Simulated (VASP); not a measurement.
Calculation: PBE GGA, VASP's PBE PAW potentials (set 64) (plane waves; VASP).

VASP ran on this input.

KPOINTS:
```
Automatic mesh
0
Gamma
8 8 2
0 0 0
```

### INCAR
```
ALGO = Normal
EDIFF = 1E-6
EDIFFG = -0.02
ENCUT = 500
GGA = PE
IBRION = 2
ISIF = 3
ISMEAR = 0
LASPH = .True.
LCHARG = .False.
LMAXMIX = 4
LREAL = .False.
LWAVE = .False.
NELM = 100
NSW = 40
PREC = Accurate
PSTRESS = 50
SIGMA = 0.05
SYSTEM = MoSe2
```

POSCAR:
```
MoSe2
1
    1.6348587694    -2.8316593423    -0.0000000000
    1.6348587694     2.8316593423     0.0000000000
    0.0000000000     0.0000000000    12.5491523725
Mo Se
2 4
Direct
  0.3333330000   0.6666670000   0.2500000000
  0.6666670000   0.3333330000   0.7500000000
  0.3333330000   0.6666670000   0.8834357649
  0.6666670000   0.3333330000   0.3834357649
  0.6666670000   0.3333330000   0.1165642351
  0.3333330000   0.6666670000   0.6165642351
```

POTCAR, in this order: Mo_sv Se (PBE.64 set). Program: vasp_std.

Output of the run:

**OUTCAR**
```
 ion  position               nearest neighbor table
   1  0.333  0.667  0.250-   4 2.52   5 2.52   4 2.52   5 2.52   4 2.52   5 2.52
   2  0.667  0.333  0.750-   3 2.52   6 2.52   3 2.52   6 2.52   3 2.52   6 2.52
   3  0.333  0.667  0.883-   2 2.52   2 2.52   2 2.52
   4  0.667  0.333  0.383-   1 2.52   1 2.52   1 2.52
   5  0.667  0.333  0.117-   1 2.52   1 2.52   1 2.52
   6  0.333  0.667  0.617-   2 2.52   2 2.52   2 2.52
  LATTYP: Found a hexagonal cell.
 ALAT       =     3.2697183100
 C/A-ratio  =     3.8379918949
 Subroutine PRICEL returns:
 Original cell was already a primitive cell.
 Subroutine GETGRP returns: Found 24 space group operations
The static configuration has the point symmetry D_3d.
 The point group associated with its full space group is D_6h.
The dynamic configuration has the point symmetry D_3d.
 Subroutine INISYM returns: Found 24 space group operations
 Subroutine IBZKPT returns following result:
 Found     20 irreducible k-points:

 Following reciprocal coordinates:
            Coordinates               Weight
  0.000000  0.000000  0.000000      1.000000
  0.125000  0.000000  0.000000      6.000000
  0.250000  0.000000  0.000000      6.000000
...
```

**OSZICAR**
```
       N       E                     dE             d eps       ncg     rms          rms(c)
DAV:   1     0.435344632969E+03    0.43534E+03   -0.28720E+04  1400   0.153E+03
DAV:   2    -0.164415790024E+02   -0.45179E+03   -0.44137E+03  1547   0.383E+02
DAV:   3    -0.411349924657E+02   -0.24693E+02   -0.24519E+02  1583   0.759E+01
DAV:   4    -0.416389592321E+02   -0.50397E+00   -0.50204E+00  1526   0.102E+01
DAV:   5    -0.416504058261E+02   -0.11447E-01   -0.11442E-01  1633   0.136E+00    0.257E+01
DAV:   6    -0.404476739789E+02    0.12027E+01   -0.15782E+01  1350   0.203E+01    0.766E+00
DAV:   7    -0.401062235720E+02    0.34145E+00   -0.10230E+01  1407   0.143E+01    0.691E+00
DAV:   8    -0.397426955809E+02    0.36353E+00   -0.16134E+00  1508   0.648E+00    0.174E+00
DAV:   9    -0.397484180266E+02   -0.57224E-02   -0.14356E-01  1640   0.184E+00    0.975E-01
DAV:  10    -0.397434003909E+02    0.50176E-02   -0.33343E-02  1521   0.103E+00    0.126E-01
DAV:  11    -0.397436278023E+02   -0.22741E-03   -0.10654E-03  1494   0.178E-01    0.505E-02
DAV:  12    -0.397436167427E+02    0.11060E-04   -0.21150E-04  1544   0.827E-02    0.135E-02
DAV:  13    -0.397436293233E+02   -0.12581E-04   -0.39554E-05  1465   0.351E-02    0.136E-02
DAV:  14    -0.397436293707E+02   -0.47348E-07   -0.90810E-06  1409   0.169E-02
   1 F= -.36117652E+02 E0= -.36117652E+02  d E =-.361177E+02
       N       E                     dE             d eps       ncg     rms          rms(c)
DAV:   1    -0.397614644146E+02   -0.17835E-01   -0.17919E-01  1280   0.316E+00    0.737E-01
DAV:   2    -0.397570041869E+02    0.44602E-02   -0.65955E-02  1458   0.141E+00    0.319E-01
DAV:   3    -0.397545131165E+02    0.24911E-02   -0.17523E-02  1398   0.560E-01    0.132E-01
DAV:   4    -0.397542094592E+02    0.30366E-03   -0.17093E-03  1420   0.243E-01    0.333E-02
DAV:   5    -0.397542020565E+02    0.74027E-05   -0.18803E-04  1552   0.695E-02    0.385E-02
DAV:   6    -0.397541953766E+02    0.66799E-05   -0.32384E-05  1641   0.300E-02    0.788E-03
DAV:   7    -0.397541946015E+02    0.77511E-06   -0.49621E-06  1262   0.135E-02
   2 F= -.36117591E+02 E0= -.36117591E+02  d E =0.608529E-04
       N       E                     dE             d eps       ncg     rms          rms(c)
DAV:   1    -0.397508581593E+02    0.33372E-02   -0.50574E-02  1280   0.168E+00    0.396E-01
DAV:   2    -0.397495657340E+02    0.12924E-02   -0.18115E-02  1436   0.741E-01    0.168E-01
DAV:   3    -0.397488990111E+02    0.66672E-03   -0.48196E-03  1414   0.295E-01    0.699E-02
DAV:   4    -0.397488140282E+02    0.84983E-04   -0.48086E-04  1415   0.130E-01    0.177E-02
DAV:   5    -0.397488155645E+02   -0.15364E-05   -0.49790E-05  1604   0.364E-02    0.207E-02
DAV:   6    -0.397488179052E+02   -0.23407E-05   -0.10022E-05  1423   0.164E-02    0.411E-03
DAV:   7    -0.397488176239E+02    0.28129E-06   -0.14917E-06   802   0.778E-03
   3 F= -.36117872E+02 E0= -.36117872E+02  d E =-.219314E-03
       N       E                     dE             d eps       ncg     rms          rms(c)
DAV:   1    -0.397482686912E+02    0.54921E-03   -0.35619E-02  1240   0.124E+00    0.183E-01
DAV:   2    -0.397477972107E+02    0.47148E-03   -0.20077E-03  1375   0.238E-01    0.790E-02
DAV:   3    -0.397476871231E+02    0.11009E-03   -0.33747E-04  1476   0.112E-01    0.315E-02
DAV:   4    -0.397476717271E+02    0.15396E-04   -0.88491E-05  1600   0.447E-02    0.176E-02
DAV:   5    -0.397476688897E+02    0.28375E-05   -0.26315E-05  1503   0.253E-02    0.746E-03
DAV:   6    -0.397476688854E+02    0.42774E-08   -0.42060E-06  1261   0.102E-02
   4 F= -.36118041E+02 E0= -.36118041E+02  d E =-.169650E-03
       N       E                     dE             d eps       ncg     rms          rms(c)
DAV:   1    -0.397472195418E+02    0.44935E-03   -0.69880E-03  1247   0.548E-01    0.818E-02
DAV:   2    -0.397471266439E+02    0.92898E-04   -0.39396E-04  1368   0.106E-01    0.350E-02
DAV:   3    -0.397471048931E+02    0.21751E-04   -0.66672E-05  1476   0.499E-02    0.138E-02
DAV:   4    -0.397471021640E+02    0.27291E-05   -0.17085E-05  1577   0.197E-02    0.770E-03
DAV:   5    -0.397471017714E+02    0.39259E-06   -0.50463E-06  1167   0.113E-02
   5 F= -.36118060E+02 E0= -.36118060E+02  d E =-.188147E-03
```

OUTCAR:
```
------------------------ aborting loop because EDIFF is reached ----------------------------------------
  FORCE on cell =-STRESS in cart. coord.  units (eV):
  Direction    XX          YY          ZZ          XY          YZ          ZX
  --------------------------------------------------------------------------------------
  Total        3.6983082      3.6983108      3.6707648      0.0000000      0.0000000      0.0000000
  in kB       50.9543309     50.9543669     50.5748454      0.0000000      0.0000000      0.0000000
  external PRESSURE =       0.8278477 kB  Pullay stress =      50.0000000 kB
  volume of cell :      116.29
      direct lattice vectors                 reciprocal lattice vectors
     1.633400936 -2.829134410 -0.000000000     0.306109779 -0.176732501  0.000000000
     1.633400936  2.829134410  0.000000000     0.306109779  0.176732501 -0.000000000
     0.000000000  0.000000000 12.582188868     0.000000000 -0.000000000  0.079477427
  FREE ENERGIE OF THE ION-ELECTRON SYSTEM (eV)
  ---------------------------------------------------
  free  energy   TOTEN  =       -39.7471017714 eV

  energy  without entropy=      -39.7471017714  energy(sigma->0) =      -39.74710177
  enthalpy is  TOTEN    =       -36.1180597359 eV   P V=        3.6290420355

 reached required accuracy - stopping structural energy minimisation
```
(Selected blocks of OUTCAR.)

File CONTCAR:
```
MoSe2
   1.00000000000000
     1.6334009360471204   -2.8291344103433858   -0.0000000000000000
     1.6334009360471204    2.8291344103433858    0.0000000000000000
     0.0000000000000000    0.0000000000000000   12.5821888676670408
  Mo              Se
     2     4
Direct
     0.3333330000000032    0.6666669999999968    0.2500000000000000
     0.6666669999999968    0.3333330000000032    0.7500000000000000
     0.3333330000000032    0.6666669999999968    0.8833512711372887
     0.6666669999999968    0.3333330000000032    0.3833512711372887
     0.6666669999999968    0.3333330000000032    0.1166487288627113
     0.3333330000000032    0.6666669999999968    0.6166487288627113
```

Without a dispersion term in the relaxation, distances and binding between the weakly bound layers, chains or molecules are unreliable, and so is what depends on them.

The compound is MoSe2 in the 2H layered structure. This run relaxes it under an external pressure of 5 GPa. Symmetry was kept, so distortions that lower it aren't found.
